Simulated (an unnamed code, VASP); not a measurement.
# MoS2 (zigzag MoS2 ribbon N=3 bare edges): VASP beside the unnamed code

Wanted: the spread between two codes on one cell, functional and k mesh. The structure shown is the start of the unnamed-code relaxation below; VASP solves that cell, so the two are compared at the walk's first step.

Method: plane waves, with VASP 6.6.1 beside it; PBE, in the unnamed code.

**1. Set-up**

The cell holds 9 atoms: 3 Mo and 6 S. Its edges and angles: a = 13.426 Å, b = 10.120 Å, c = 3.180 Å, α = 90.0°, β = 90.0°, γ = 90.0°. Vacuum lies along a and b. The structure's axis is c.

Coordinates:

```cif
data_structure
_symmetry_space_group_name_H-M 'P 1'
_symmetry_Int_Tables_number 1
_cell_length_a 13.4260
_cell_length_b 10.1200
_cell_length_c 3.1800
_cell_angle_alpha 90.000
_cell_angle_beta 90.000
_cell_angle_gamma 90.000
_cell_volume 432.07
loop_
_atom_site_label
_atom_site_type_symbol
_atom_site_fract_x
_atom_site_fract_y
_atom_site_fract_z
_atom_site_occupancy
Mo1 Mo 0.26069 0.50000 0.00000 1
Mo2 Mo 0.67093 0.50000 0.00000 1
Mo3 Mo 0.46581 0.50000 0.50000 1
S4 S 0.53418 0.65415 0.00000 1
S5 S 0.53418 0.34585 0.00000 1
S6 S 0.32906 0.65415 0.50000 1
S7 S 0.32906 0.34585 0.50000 1
S8 S 0.73931 0.65415 0.50000 1
S9 S 0.73931 0.34585 0.50000 1
```

**2. The unnamed code: relaxation, PBE**

The unnamed code runs on its default PAW (the set named soft_2) files.

The two programs are compared at the cell with which this relaxation starts, whose forces are those of its first step.

File input.yaml:

```yaml
crystal:
  lattice:
    - [13.426, 0.0, 0.0]
    - [0.0, 10.12, 0.0]
    - [0.0, 0.0, 3.18]
  atoms:
    - { symbol: Mo, position: [0.260688217, 0.5, 0.0], spin: 0.6 }
    - { symbol: S, position: [0.534183503, 0.654150198, 0.0] }
    - { symbol: S, position: [0.534183503, 0.345849802, 0.0] }
    - { symbol: Mo, position: [0.670931146, 0.5, 0.0], spin: 0.6 }
    - { symbol: S, position: [0.329062038, 0.654150198, 0.5] }
    - { symbol: S, position: [0.329062038, 0.345849802, 0.5] }
    - { symbol: Mo, position: [0.465809682, 0.5, 0.5] }
    - { symbol: S, position: [0.739304968, 0.654150198, 0.5] }
    - { symbol: S, position: [0.739304968, 0.345849802, 0.5] }
magnetization:
  spin_polarized: true
kpoints:
  mp_grid: { grid: [1, 1, 26] }
scf:
  occupations: { method: fermi_dirac, width: 0.05 }
hamiltonian:
  xc: pbe
relax:
  cell: { fix: [a, b, alpha, beta, gamma] }
  max_steps: 60
```

Command:

```
> dft run input.yaml --threads 4 --pin off --max-ram 16384MiB --backend cpu --events-out ev --progress --plain --runs-dir out
```

Numbers of over 12 decimals in the logs are rounded to 6 here.

What it wrote:

```text
Engine: dft, x86_64-unknown-linux-gnu
Pseudopotentials: kind: paw
Pseudopotential: Mo, paw, valence charge 14, recommended cutoff 420 eV (normal), Mo.paw
Pseudopotential: S, paw, valence charge 6, recommended cutoff 420 eV (normal), S.paw
Functional definition: PBE
  parameter kappa = 0.804
  parameter beta = 0.066725
  exchange = pbe_x(kappa = kappa, mu = beta*pi^2/3)
  correlation = pbe_c(beta = beta)
Crystal: 9 atoms, lattice volume = 432.070 Å³
Basis set: ecut = 420 eV, 8467 PW (Γ), exchange–correlation on 180×144×48 points (8 copies of the dense FFT grid, shifted against one another)
Bands: 49, of which v1, the nominal top of the filled ones, is band 39 counted from 1 (38 counted from 0)
Symmetry: 4 space group operations
Space group: Pmm2 (ITA 25), of the structure as read, at distance tolerance 7.6e-5 Å
Magnetic group: BNS 25.57 (UNI 155), of the structure as read, at distance tolerance 7.6e-5 Å
k-points: 14 of 26
Non-local potential: Mo, projectors of the file, l = 0: 3, l = 1: 2, l = 2: 2, l = 3: 1
Non-local potential: S, projectors of the file, l = 0: 2, l = 1: 2, l = 2: 2
PAW form: soft (Blöchl's): semilocal exchange-correlation on the pseudo side does not see the compensation charge
PAW one-centre angular grid: Mo, 590 points (default); XC on 64 Gauss nodes
PAW one-centre angular grid: S, 110 points (default); XC on 64 Gauss nodes
Initial density: superposition of atomic densities (neutral atoms: chi_scale 0, normalization atom)
Starting moments: Σ|m| = 1.2 μB on 2 of 9 sites
Initial wavefunctions: pseudopotential atomic-orbital guess
Functional: x = pbe(κ = 0.804, μ = 0.219515), c = pbe(β = 0.066725)
SCF iter   1: F=—  HF=-20288.792640 eV  |F-HF|=—  |Δ(HF+E_count)|=         —  Δρ=2.81e-2 (↑2.81e-2 ↓2.61e-2)  dr2=2.61e1  dr2_m=3.55e-2  M=0.552 μB ∫|m|=0.969 μB  β_m=0.30  ethr=3.10e-3  ⟨swp⟩=9.6  Hψ=6575  notcnv=0
Mixer restart at iter 1: flushing history
preconditioner: auto → LDOS  [metal: Δε(μ)=0.035 eV  Ē_g=7.865 eV  σ=0.050 eV  W_gap=0.17  n_scr=52 (ndim 8)  ℏωp=13.1 eV  f_vac=0.520  D(μ)=2.09/eV (n_scr^D=8)]
spin=Collinear: LDOS preconditioning applied to the charge; magnetization (m = ρ↑ − ρ↓) channel mixes plain (no charge-response kernel on spin).
SCF iter   2: F=—  HF=-20284.612329 eV  |F-HF|=—  |Δ(HF+E_count)|=    4.18e0  Δρ=1.20e-2 (↑1.20e-2 ↓1.08e-2)  dr2=4.01e0  dr2_m=2.73e-2  M=0.328 μB ∫|m|=0.874 μB  β_m=0.34  ethr=3.10e-3  ⟨swp⟩=3.0  Hψ=3135  notcnv=0  defer=42
SCF iter   3: F=—  HF=-20284.062833 eV  |F-HF|=—  |Δ(HF+E_count)|=   5.49e-1  Δρ=7.23e-3 (↑7.23e-3 ↓6.58e-3)  dr2=1.01e0  dr2_m=1.57e-2  M=0.264 μB ∫|m|=0.824 μB  β_m=0.50  ethr=3.10e-3  ⟨swp⟩=2.5  Hψ=2179  notcnv=0  defer=46
SCF iter   4: F=—  HF=-20283.957188 eV  |F-HF|=—  |Δ(HF+E_count)|=   1.06e-1  Δρ=2.65e-3 (↑2.65e-3 ↓2.26e-3)  dr2=8.86e-2  dr2_m=5.26e-3  M=0.184 μB ∫|m|=0.733 μB  β_m=0.57  ethr=1.30e-3  ⟨swp⟩=2.8  Hψ=2036  notcnv=0  defer=40
SCF iter   5: F=—  HF=-20283.985252 eV  |F-HF|=—  |Δ(HF+E_count)|=         —  Δρ=1.59e-3 (↑1.26e-3 ↓1.59e-3)  dr2=1.63e-2  dr2_m=5.69e-3  M=0.070 μB ∫|m|=0.531 μB  β_m=0.57  ethr=1.14e-4  ⟨swp⟩=2.9  Hψ=2505  notcnv=0  defer=51
SCF iter   6: F=—  HF=-20283.988379 eV  |F-HF|=—  |Δ(HF+E_count)|=   3.13e-3  Δρ=9.29e-4 (↑9.29e-4 ↓7.82e-4)  dr2=6.42e-3  dr2_m=2.26e-3  M=0.024 μB ∫|m|=0.501 μB  β_m=0.64  ethr=2.09e-5  ⟨swp⟩=2.1  Hψ=2208  notcnv=0  defer=53
SCF iter   7: F=—  HF=-20283.990064 eV  |F-HF|=—  |Δ(HF+E_count)|=   1.69e-3  Δρ=7.29e-4 (↑5.52e-4 ↓7.29e-4)  dr2=5.45e-3  dr2_m=1.14e-3  M=-0.018 μB ∫|m|=0.486 μB  β_m=0.62  ethr=8.24e-6  ⟨swp⟩=2.0  Hψ=2329  notcnv=0  defer=56
SCF iter   8: F=—  HF=-20283.992439 eV  |F-HF|=—  |Δ(HF+E_count)|=         —  Δρ=5.32e-4 (↑5.32e-4 ↓5.16e-4)  dr2=2.50e-4  dr2_m=1.05e-3  M=-0.109 μB ∫|m|=0.510 μB  β_m=0.62  ethr=6.98e-6  ⟨swp⟩=2.0  Hψ=2022  notcnv=0  defer=55
SCF iter   9: F=—  HF=-20283.992849 eV  |F-HF|=—  |Δ(HF+E_count)|=   4.10e-4  Δρ=3.62e-4 (↑3.62e-4 ↓3.46e-4)  dr2=1.89e-4  dr2_m=4.78e-4  M=-0.142 μB ∫|m|=0.515 μB  β_m=0.58  ethr=3.20e-7  ⟨swp⟩=3.0  Hψ=2489  notcnv=0  defer=56
[...]
Crystal: 9 atoms, lattice volume = 421.995 Å³
Basis set: ecut = 420 eV, 8223 PW (Γ), exchange–correlation on 180×144×48 points (8 copies of the dense FFT grid, shifted against one another)
[...]
preconditioner: auto → LDOS  [metal: Δε(μ)=0.032 eV  Ē_g=7.169 eV  σ=0.050 eV  W_gap=0.16  n_scr=30 (ndim 8)  ℏωp=13.3 eV  f_vac=0.537  D(μ)=4.19/eV (n_scr^D=20)]
spin=Collinear: LDOS preconditioning applied to the charge; magnetization (m = ρ↑ − ρ↓) channel mixes plain (no charge-response kernel on spin).
[...]
iter 7 did not close the SCF: its close was put off for a magnetic moment that had not settled (scf_convergence_deferred on its scf_iter line)
SCF iter   7: F=-20284.184657 eV  HF=-20284.184657 eV  |F-HF|=1.96e-8  |Δ(HF+E_count)|=   9.59e-9  Δρ=8.73e-7 (↑8.73e-7 ↓8.55e-7)  dr2=2.74e-8  dr2_m=1.06e-9  M=-1.062 μB ∫|m|=1.234 μB  β_m=0.73  ethr=6.80e-11  ⟨swp⟩=2.4  Hψ=4782  notcnv=0
SCF iter   8: F=-20284.184657 eV  HF=-20284.184657 eV  |F-HF|=3.98e-9  |Δ(HF+E_count)|=   3.98e-9  Δρ=4.26e-7 (↑4.26e-7 ↓2.44e-7)  dr2=5.58e-9  dr2_m=1.93e-10  M=-1.062 μB ∫|m|=1.234 μB  ethr=3.51e-11  ⟨swp⟩=2.3  Hψ=4391  notcnv=0
SCF 7 converged in 8 iterations: F = -20284.184657 eV  dr2 = 5.58e-9
relax step   7: F+E_penalty+E_count = -20284.18465703 eV  Δ(F+E_penalty+E_count) = -1.533e-4 eV  max|allowed force component| = 8.230e-3 eV/Å  Δτ_max = 0.0045 Å  P = -0.009 GPa  Ω = 421.995 Å³  energy of the carried Pulay correction = +4.004e-4 eV  fix = [a, b, alpha, beta, gamma]  reactions: a -0.068, b +0.044 GPa  (8 SCF iters, dr2 threshold 8.42e-8 eV, accepted)
Initial wavefunctions: pseudopotential atomic-orbital guess (no wavefunctions were taken with the density)
iter 1 solved again at ethr=8.74e-8 eV; its pass at ethr=3.10e-3 eV (dr2=6.82e-5 eV) is discarded
SCF iter   1: F=—  HF=-20284.184153 eV  |F-HF|=—  |Δ(HF+E_count)|=         —  Δρ=1.10e-5 (↑1.10e-5 ↓1.10e-5)  dr2=3.07e-7  dr2_m=1.30e-9  M=-1.062 μB ∫|m|=1.234 μB  β_m=0.65  ethr=8.74e-8  ⟨swp⟩=4.0  Hψ=11009  notcnv=0
preconditioner: auto → LDOS  [metal: Δε(μ)=0.031 eV  Ē_g=7.168 eV  σ=0.050 eV  W_gap=0.15  n_scr=30 (ndim 8)  ℏωp=13.3 eV  f_vac=0.537  D(μ)=4.21/eV (n_scr^D=20)]
spin=Collinear: LDOS preconditioning applied to the charge; magnetization (m = ρ↑ − ρ↓) channel mixes plain (no charge-response kernel on spin).
SCF iter   2: F=—  HF=-20284.184274 eV  |F-HF|=—  |Δ(HF+E_count)|=   1.21e-4  Δρ=3.69e-6 (↑3.64e-6 ↓3.69e-6)  dr2=3.53e-8  dr2_m=4.50e-10  M=-1.062 μB ∫|m|=1.234 μB  β_m=0.58  ethr=3.94e-10  ⟨swp⟩=2.0  Hψ=2446  notcnv=0
SCF iter   3: F=—  HF=-20284.184275 eV  |F-HF|=—  |Δ(HF+E_count)|=   3.44e-8  Δρ=9.20e-7 (↑8.89e-7 ↓9.20e-7)  dr2=3.64e-9  dr2_m=9.08e-11  M=-1.062 μB ∫|m|=1.234 μB  β_m=0.58  ethr=4.53e-11  ⟨swp⟩=2.8  Hψ=2789  notcnv=0
SCF iter   4: F=—  HF=-20284.184275 eV  |F-HF|=—  |Δ(HF+E_count)|=   3.13e-9  Δρ=2.70e-7 (↑2.36e-7 ↓2.70e-7)  dr2=3.69e-10  dr2_m=4.02e-11  M=-1.062 μB ∫|m|=1.234 μB  β_m=0.62  ethr=4.67e-12  ⟨swp⟩=2.1  Hψ=2452  notcnv=0
SCF iter   5: F=—  HF=-20284.184275 eV  |F-HF|=—  |Δ(HF+E_count)|=  3.42e-10  Δρ=1.13e-7 (↑8.55e-8 ↓1.13e-7)  dr2=8.17e-11  dr2_m=1.85e-11  M=-1.062 μB ∫|m|=1.234 μB  β_m=0.62  ethr=1.00e-12  ⟨swp⟩=2.0  Hψ=1965  notcnv=0
SCF iter   6: F=-20284.184275 eV  HF=-20284.184275 eV  |F-HF|=1.82e-11  |Δ(HF+E_count)|=  4.00e-11  Δρ=5.05e-8 (↑3.07e-8 ↓5.05e-8)  dr2=3.14e-11  dr2_m=4.42e-12  M=-1.062 μB ∫|m|=1.234 μB  ethr=1.00e-12  ⟨swp⟩=3.0  Hψ=4712  notcnv=0
SCF 8 converged in 6 iterations: F = -20284.184275 eV  dr2 = 3.14e-11
relax step   8: F+E_penalty+E_count = -20284.18427451 eV  Δ(F+E_penalty+E_count) = +3.825e-4 eV  max|allowed force component| = 8.300e-3 eV/Å  Δτ_max = 0.0000 Å  P = -0.009 GPa  Ω = 421.995 Å³  fix = [a, b, alpha, beta, gamma]  reactions: a -0.067, b +0.044 GPa  stress off target by 4.02e-3 GPa on what of the cell is left free  SCF on the basis re-selected at this cell (its energy is not comparable with the rows above)  (6 SCF iters)
basis re-selected at this cell: Δ(F+E_penalty+E_count) = +3.825e-4 eV, ΔP = +0.000 GPa vs the last step (what re-selecting the basis moved, of the pressure what is left beyond the Pulay correction that the steps carried, after the strain that the cell walked since its last selection, with what the two solves' SCF thresholds leave and, on support functions, any second-order correction that the steps lacked; it is no m [...]
SCF converged after 6 iterations
Magnetization: -1.0618 μB (38.4691 up, 39.5309 down)
Absolute magnetization: 1.2341 μB (∫|ρ↑−ρ↓|, with the PAW one-centre terms)
Spin contamination: 0.0201 ħ² per cell (⟨S²⟩ above its minimum at these occupations)
Per-site moments (μB) at R_I (Å): [(-0.354489, 0.973354), (-0.00597701, 0.989462), (-0.00597701, 0.989462), (0.028774, 0.981794), (-0.000346438, 0.973354), (-0.000346438, 0.973354), (-0.070342, 0.989462), (-0.097647, 0.981794), (-0.097647, 0.981794)]
Free energy (F): -20284.184275 eV
Harris-Foulkes:  -20284.184275 eV  (|F-HF|=1.82e-11)
Internal energy: -20284.146657 eV  (E = F + TS)
E sigma→0 (E₀):  -20284.165466 eV
Entropy (-TS):   -0.037617 eV (-4.180 meV/atom)
Fermi energy:    0.810853 eV
--- Per-component energies (eV) ---
  E_band       = -1222.197331
  E_kinetic    = 1961.412211
  E_local      = -20351.035368  (includes V_loc(G=0)·N_el)
  E_nonlocal   = 599.692437
  E_hartree    = 9117.945348
  E_xc         = -1130.131319
  E_vxc        = -1207.437634  (∫ρ·V_xc dr)
  E_paw        = -13205.070605  (= ΣΔE_a)
  E_vpaw       = -460.719844  (= ΣTr[D̂ρ^β])
  E_aug_tail   = 0.000122  (compensation charges beyond the density's cutoff)
  E_ewald      = 2723.040517
  E_smearing   = -0.037617  (= −TS)
  E_closure    = 0.000000  (closes the sum)
  Σ components = -20284.184275   (vs F -20284.184275, Δ=0.00e0)
--- Forces (eV/Å), atoms counted from 1 ---
  atom   1  Mo    -0.00428369     0.00000000    -0.00000000
  atom   2  S     -0.00006734    -0.00223511    -0.00000000
  atom   3  S     -0.00006734     0.00223511    -0.00000000
  atom   4  Mo     0.00079534    -0.00000000     0.00000000
  atom   5  S      0.00230977     0.00829983     0.00000000
  atom   6  S      0.00230977    -0.00829983     0.00000000
  atom   7  Mo     0.00022923    -0.00000000     0.00000000
  atom   8  S     -0.00061282    -0.00211526    -0.00000000
  atom   9  S     -0.00061282     0.00211526    -0.00000000
  max |Σ_I F_I| component: 1.04e-7 eV/Å
--- Stress (GPa, compression-positive) ---
       -0.067102       0.000000      -0.000000
        0.000000       0.044459       0.000000
       -0.000000       0.000000      -0.004023
  P = ⅓ Tr σ = -0.0089 GPa (-0.089 kbar)
--- Relaxed structure (7 steps of the walk, 7 accepted, 1 SCFs on fresh bases) ---
  F+E_penalty+E_count = -20284.18427451 eV   max|allowed force component| = 8.300e-3 eV/Å   (the final SCF, on the basis selected at the relaxed cell)
  cell:  # Å, volume = 421.9954 Å³
    - [13.426, 0, 0]
    - [0, 10.12, 0]
    - [0, 0, 3.105851]
  atoms:
    - { symbol: Mo, position: [0.264941, 0.5, -9.966930517708489e-19] }
    - { symbol: S, position: [0.533776, 0.654227, 0] }
    - { symbol: S, position: [0.533776, 0.345773, 0] }
    - { symbol: Mo, position: [0.672153, 0.5, -2.863979049317807e-19] }
    - { symbol: S, position: [0.323095, 0.657693, 0.500000] }
    - { symbol: S, position: [0.323095, 0.342307, 0.500000] }
    - { symbol: Mo, position: [0.462876, 0.5, 0.500000] }
    - { symbol: S, position: [0.744409, 0.650257, 0.500000] }
    - { symbol: S, position: [0.744409, 0.349743, 0.500000] }
```

Run time: 1.9 min. Hardware: 4 threads of Intel Xeon Platinum 8375C at 2.90GHz (Ice Lake), shared host; peak memory 1.2 GiB.

(Continued in part 2 of 2.)

[Lines on the potential files, build, host, timing and source positions are cut from VASP's logs without a mark.]

[Logs are printed without paths, hosts, clocks, repeated set-up lines and the standing remarks that a program may print on its own settings, such as how far it seeks lower states.]

[Hosts, paths, dates, database ids (printed as entryN), source tags and the programs' standing remarks are cut or masked in the printed files.]

[VASP runs that did not converge can be left out without a line of their own.]
